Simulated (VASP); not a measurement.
# GePd (Fm-3m) in VASP: notebook, part 2 of 2

VASP 6.6.1. The steps go on from the part before.

## 3. Single point, PBEsol (volume scaled by 1.020)

INCAR reads:

```
SYSTEM = GePd
PREC     = Accurate       ! precision mode
ENCUT    = 520            ! plane-wave cutoff, eV
EDIFF    = 1E-6           ! SCF threshold, eV
ISMEAR   = 0              ! smearing method
SIGMA    = 0.05           ! smearing width, eV
LREAL    = .FALSE.        ! projectors in reciprocal space
LASPH    = .TRUE.         ! aspherical terms in the spheres
NELM     = 80             ! most SCF steps
ALGO     = Normal         ! electronic algorithm
ISIF     = 2              ! what is computed and relaxed
LWAVE    = .FALSE.        ! write WAVECAR
LCHARG   = .FALSE.        ! write CHGCAR
GGA      = PS             ! functional
NBANDS   = 19             ! bands
```

KPOINTS reads:

```
regular mesh
0
G
  10 10 10
  0 0 0
```

POSCAR reads:

```
GePd
1.0
    0.0000000000      2.5820565033      2.5820565033
    2.5820565033      0.0000000000      2.5820565033
    2.5820565033      2.5820565033      0.0000000000
Pd Ge
1 1
Direct
    0.5000000000      0.5000000000      0.5000000000
    0.0000000000      0.0000000000      0.0000000000
```

Potentials or basis: VASP PAW PBE potentials, release 64 (Pd, Ge_d).

Launch:

```console
> cat potpaw_PBE.64/Pd/POTCAR potpaw_PBE.64/Ge_d/POTCAR > POTCAR
> mpirun -np 1 vasp_std > vasp.out
```

Wall time 29 s (1 thread of Intel Xeon Platinum 8375C at 2.90GHz (Ice Lake), shared host); peak memory 0.18 GiB.

Results (log left out):

* Free energy: -11.1561 eV
* Pressure: -2.3 GPa
* Band gap on the k mesh: zero (band 12 reaches 10.75 eV, above the bottom of band 13 at 7.06 eV)

Levels at points of the mesh, in eV from the Fermi level:
```
           k point  band 8  band 9  band 10  band 11  band 12  band 13  band 14  band 15  band 16  band 17
(0.00, 0.00, 0.00)   -3.33   -3.33    -3.24    -3.24     2.95     2.95     2.95     7.84     9.91    12.05
(0.50, 0.00, 0.00)   -4.45   -4.45    -2.57    -2.57    -1.46     5.52     5.68     5.68     7.50     7.50
(0.50, 0.50, 0.00)   -3.94   -2.87    -2.30    -2.30    -0.61    -0.13    -0.13     3.50     8.04    15.94
```

Caveat: the PAW data sets were made with another functional, which shifts forces and pressure a little.

## 4. Single point, PBEsol (volume scaled by 1.040)

INCAR reads:

```
PREC     = Accurate       # precision mode
ENCUT    = 520            # plane-wave cutoff, eV
EDIFF    = 1E-6           # SCF threshold, eV
ISMEAR   = 0              # smearing method
SIGMA    = 0.05           # smearing width, eV
LREAL    = False          # projectors in reciprocal space
LASPH    = True           # aspherical terms in the spheres
NELM     = 80             # most SCF steps
ALGO     = Normal         # electronic algorithm
ISIF     = 2              # what is computed and relaxed
LWAVE    = False          # write WAVECAR
LCHARG   = False          # write CHGCAR
GGA      = PS             # functional
NBANDS   = 19             # bands
```

KPOINTS reads:

```
regular mesh
0
Gamma
  10 10 10
```

POSCAR reads:

```
GePd
1.0
    0.0000000000      2.5988235738      2.5988235738
    2.5988235738      0.0000000000      2.5988235738
    2.5988235738      2.5988235738      0.0000000000
Pd Ge
1 1
Direct
    0.5000000000      0.5000000000      0.5000000000
    0.0000000000      0.0000000000      0.0000000000
```

Potentials or basis: VASP PAW PBE potentials, release 64 (Pd, Ge_d).

Launch:

```console
> cat potpaw_PBE.64/Pd/POTCAR potpaw_PBE.64/Ge_d/POTCAR > POTCAR
> mpirun -np 1 vasp_std > vasp.out
```

OUTCAR:

```text
PREC = Accurate
   ENCUT = 520
   EDIFF = 1E-6
   ISMEAR = 0
   LREAL = False
   LASPH = True
   NELM = 80
   ISIF = 2
   GGA = PS

 ion  position               nearest neighbor table
   1  0.500  0.500  0.500-   2 2.60   2 2.60   2 2.60   2 2.60   2 2.60   2 2.60
   2  0.000  0.000  0.000-   1 2.60   1 2.60   1 2.60   1 2.60   1 2.60   1 2.60

  LATTYP: Found a face centered cubic cell.
 ALAT       =     5.1976471476

  Lattice vectors:

 A1 = (   0.0000000000,   2.5988235738,   2.5988235738)
[... 714 lines left out ...]
------------------------ aborting loop because EDIFF is reached ----------------------------------------

  FORCE on cell =-STRESS in cart. coord.  units (eV):
  Direction    XX          YY          ZZ          XY          YZ          ZX
  --------------------------------------------------------------------------------------
  -------------------------------------------------------------------------------------
  Total       -0.9925517     -0.9925517     -0.9925517      0.0000000      0.0000000     -0.0000000
  in kB      -45.3005343    -45.3005343    -45.3005343      0.0000000      0.0000000     -0.0000000
  external PRESSURE =     -45.3005343 kB  Pullay stress =       0.0000000 kB

 VOLUME and BASIS-vectors are now :
 -----------------------------------------------------------------------------
  energy-cutoff  :      520.00
  volume of cell :       35.10
      direct lattice vectors                 reciprocal lattice vectors
     0.000000000  2.598823574  2.598823574    -0.192394745  0.192394745  0.192394745
     2.598823574  0.000000000  2.598823574     0.192394745 -0.192394745  0.192394745
     2.598823574  2.598823574  0.000000000     0.192394745  0.192394745 -0.192394745

 POSITION                                       TOTAL-FORCE (eV/Angst)
 -----------------------------------------------------------------------------------
      2.59882      2.59882      2.59882         0.000000      0.000000     -0.000000
      0.00000      0.00000      0.00000         0.000000      0.000000      0.000000
 -----------------------------------------------------------------------------------
    total drift:                                0.000000      0.000000      0.000000

  FREE ENERGIE OF THE ION-ELECTRON SYSTEM (eV)
  ---------------------------------------------------
  free  energy   TOTEN  =       -11.1419094486 eV

  energy  without entropy=      -11.1409796716  energy(sigma->0) =      -11.14144456
```

OSZICAR:

```text
N       E                     dE             d eps       ncg     rms          rms(c)
DAV:   1     0.159321649800E+03    0.15932E+03   -0.12388E+04  2088   0.302E+03
DAV:   2     0.511393291750E+01   -0.15421E+03   -0.14775E+03  1819   0.556E+02
DAV:   3    -0.110499328568E+02   -0.16164E+02   -0.15998E+02  1953   0.108E+02
DAV:   4    -0.114293959837E+02   -0.37946E+00   -0.37927E+00  2045   0.162E+01
DAV:   5    -0.114372194233E+02   -0.78234E-02   -0.78231E-02  2121   0.262E+00    0.665E+00
DAV:   6    -0.112274254220E+02    0.20979E+00   -0.21688E+00  1954   0.992E+00    0.326E+00
DAV:   7    -0.111534139130E+02    0.74012E-01   -0.29884E-01  2039   0.514E+00    0.200E+00
DAV:   8    -0.111426809791E+02    0.10733E-01   -0.25699E-02  2242   0.150E+00    0.285E-01
DAV:   9    -0.111420857029E+02    0.59528E-03   -0.13491E-03  2357   0.487E-01    0.169E-01
DAV:  10    -0.111419071739E+02    0.17853E-03   -0.65907E-04  2201   0.457E-01    0.318E-02
DAV:  11    -0.111419092058E+02   -0.20319E-05   -0.18112E-05  1955   0.423E-02    0.765E-03
DAV:  12    -0.111419094486E+02   -0.24280E-06   -0.13624E-06  1408   0.903E-03
   1 F= -.11141909E+02 E0= -.11141445E+02  d E =-.929777E-03
```

Wall time 27 s (1 thread of Intel Xeon Platinum 8375C at 2.90GHz (Ice Lake), shared host); peak memory 0.18 GiB.

What came out:

* Free energy: -11.1419 eV
* Pressure: -4.5 GPa
* Band gap on the k mesh: zero (band 12 reaches 10.45 eV, above the bottom of band 13 at 6.83 eV)

Caveat: the PAW data sets were made with another functional, which shifts forces and pressure a little.

## 5. The runs side by side

```csv
cell,gap on the mesh (eV),pressure (GPa)
"a = 3.628 Å, angles 60.0°, 2 atoms",none,0.1
"a = 3.652 Å, angles 60.0°, 2 atoms",none,-2.3
"a = 3.675 Å, angles 60.0°, 2 atoms",none,-4.5
```

Alike in all rows: task single point; level PBEsol; potentials or basis VASP PAW PBE potentials, release 64 (Pd, Ge_d); no spin polarisation; k mesh 10 × 10 × 10; cutoff (eV) 520; smearing gaussian 0.05 eV.

Caveats: the PAW data sets were made with another functional, which shifts forces and pressure a little.

Total energies depend on the potentials used, so only differences within one code and one set of settings carry meaning.
